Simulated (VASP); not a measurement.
Method: PBE GGA, VASP's PBE PAW potentials (set 64) (plane waves; VASP 6.6.1).

Input for VASP

**INCAR**
```
SYSTEM = SnO
PREC = Accurate
ENCUT = 520
EDIFF = 1E-6
NELM = 100
ALGO = Normal
LREAL = .FALSE.
LASPH = .TRUE.
ISMEAR = 0
SIGMA = 0.05
GGA = PE
LMAXMIX = 4
LWAVE = .FALSE.
LCHARG = .FALSE.
ISIF = 2
ADDGRID = .TRUE.
```

File KPOINTS:
```
Automatic mesh
0
Gamma
5 6 4
```

File POSCAR:
```
SnO
9.5726360
  0.3938775067   0.0000000000   0.0000000000
  0.0000000000   0.3858197470   0.0000000000
  0.0000000000   0.0000000000   0.5000000000
Sn O
2 2
direct
  0.5000000000   0.0000000000   0.7620000000
  0.0000000000   0.5000000000   0.2380000000
  0.5000000000   0.5000000000   0.0000000000
  0.0231160000   0.0000000000   0.0000000000
```

POTCAR, in this order: Sn_d O (PBE.64 set). Program: vasp_std.

The resulting files:

**OUTCAR**
```
 ion  position               nearest neighbor table
   1  0.500  0.000  0.762-   4 2.13   3 2.17   3 2.17   4 2.28   2 3.49   2 3.49   2 3.49   2 3.49
                             2 3.64   2 3.64   2 3.64   2 3.64
   2  0.000  0.500  0.238-   4 2.17   4 2.17   3 2.20   3 2.20   1 3.49   1 3.49   1 3.49   1 3.49
                             1 3.64   1 3.64   1 3.64   1 3.64
   3  0.500  0.500  0.000-   1 2.17   1 2.17   2 2.20   2 2.20
   4  0.023  0.000  0.000-   1 2.13   2 2.17   2 2.17   1 2.28
  LATTYP: Found a simple orthorhombic cell.
 ALAT       =     3.6933120000
 B/A-ratio  =     1.0208847777
 C/A-ratio  =     1.2959419621
 Subroutine PRICEL returns:
 Original cell was already a primitive cell.
 Subroutine GETGRP returns: Found  2 space group operations
The static configuration has the point symmetry C_1h.
The dynamic configuration has the point symmetry C_1h.
 Subroutine INISYM returns: Found  2 space group operations
 Subroutine IBZKPT returns following result:
 Found     44 irreducible k-points:

 Following reciprocal coordinates:
            Coordinates               Weight
  0.000000  0.000000  0.000000      1.000000
  0.200000  0.000000  0.000000      2.000000
  0.400000  0.000000  0.000000      2.000000
  0.000000  0.166667  0.000000      2.000000
  0.200000  0.166667  0.000000      4.000000
  0.400000  0.166667  0.000000      4.000000
  0.000000  0.333333  0.000000      2.000000
  0.200000  0.333333  0.000000      4.000000
  0.400000  0.333333  0.000000      4.000000
  0.000000  0.500000  0.000000      1.000000
  0.200000  0.500000  0.000000      2.000000
  0.400000  0.500000  0.000000      2.000000
  0.000000  0.000000  0.250000      2.000000
  0.200000  0.000000  0.250000      2.000000
  0.200000  0.000000 -0.250000      2.000000
  0.400000  0.000000  0.250000      2.000000
  0.400000  0.000000 -0.250000      2.000000
  0.000000  0.166667  0.250000      4.000000
...
```

OSZICAR:
```
       N       E                     dE             d eps       ncg     rms          rms(c)
DAV:   1     0.396435521107E+03    0.39644E+03   -0.20811E+04  2144   0.258E+03
DAV:   2     0.276422905222E+02   -0.36879E+03   -0.36213E+03  2288   0.578E+02
DAV:   3    -0.242008760221E+02   -0.51843E+02   -0.51323E+02  2544   0.191E+02
DAV:   4    -0.260633486305E+02   -0.18625E+01   -0.18608E+01  2376   0.409E+01
DAV:   5    -0.261147430602E+02   -0.51394E-01   -0.51388E-01  2752   0.682E+00    0.118E+01
DAV:   6    -0.224416394183E+02    0.36731E+01   -0.22821E+01  3584   0.512E+01    0.454E+00
DAV:   7    -0.224832482867E+02   -0.41609E-01   -0.20227E+00  2304   0.962E+00    0.258E+00
DAV:   8    -0.224888114219E+02   -0.55631E-02   -0.55077E-01  3320   0.623E+00    0.106E+00
DAV:   9    -0.224660790949E+02    0.22732E-01   -0.18380E-01  3272   0.468E+00    0.240E-01
DAV:  10    -0.224677661456E+02   -0.16871E-02   -0.16862E-02  2984   0.124E+00    0.153E-01
DAV:  11    -0.224673462833E+02    0.41986E-03   -0.40003E-03  3400   0.696E-01    0.306E-02
DAV:  12    -0.224674196078E+02   -0.73325E-04   -0.58628E-04  2320   0.154E-01    0.479E-02
DAV:  13    -0.224673888275E+02    0.30780E-04   -0.16601E-04  3072   0.161E-01    0.566E-03
DAV:  14    -0.224673905203E+02   -0.16928E-05   -0.15855E-05  2952   0.370E-02    0.487E-03
DAV:  15    -0.224673901628E+02    0.35752E-06   -0.20866E-06  1880   0.128E-02
   1 F= -.22467390E+02 E0= -.22467390E+02  d E =-.477424E-06
```

**OUTCAR**
```
------------------------ aborting loop because EDIFF is reached ----------------------------------------
  FORCE on cell =-STRESS in cart. coord.  units (eV):
  Direction    XX          YY          ZZ          XY          YZ          ZX
  --------------------------------------------------------------------------------------
  Total        4.5669165      5.2240418      3.5255023      0.0000000      0.0000000     -0.5064981
  in kB      109.7800384    125.5760904     84.7464115      0.0000000      0.0000000    -12.1752559
  external PRESSURE =     106.7008467 kB  Pullay stress =       0.0000000 kB
  volume of cell :       66.65
      direct lattice vectors                 reciprocal lattice vectors
     3.770446000  0.000000000  0.000000000     0.265220613  0.000000000  0.000000000
     0.000000000  3.693312000  0.000000000     0.000000000  0.270759687  0.000000000
     0.000000000  0.000000000  4.786318000     0.000000000  0.000000000  0.208928868
 POSITION                                       TOTAL-FORCE (eV/Angst)
 -----------------------------------------------------------------------------------
      1.88522      0.00000      3.64717         0.364544      0.000000     -1.250899
      0.00000      1.84666      1.13914         0.058416      0.000000      1.157436
      1.88522      1.84666      0.00000         0.443893      0.000000      0.188195
      0.08716      0.00000      0.00000        -0.866852      0.000000     -0.094732
 -----------------------------------------------------------------------------------
    total drift:                                0.000087      0.000000     -0.000047
  FREE ENERGIE OF THE ION-ELECTRON SYSTEM (eV)
  ---------------------------------------------------
  free  energy   TOTEN  =       -22.4673901628 eV

  energy  without entropy=      -22.4673896853  energy(sigma->0) =      -22.46738992
```
(Selected blocks of OUTCAR.)

The compound is SnO in a distorted litharge structure: the cell is strained so that a and b differ, and one O atom is shifted off its site along a, which leaves only the space group Pm. Neither cell nor atoms were relaxed, so the forces and stress are those of the distorted crystal. The run is one of a series of settings (ADDGRID = .TRUE. against the base run), some of them coarse on purpose.
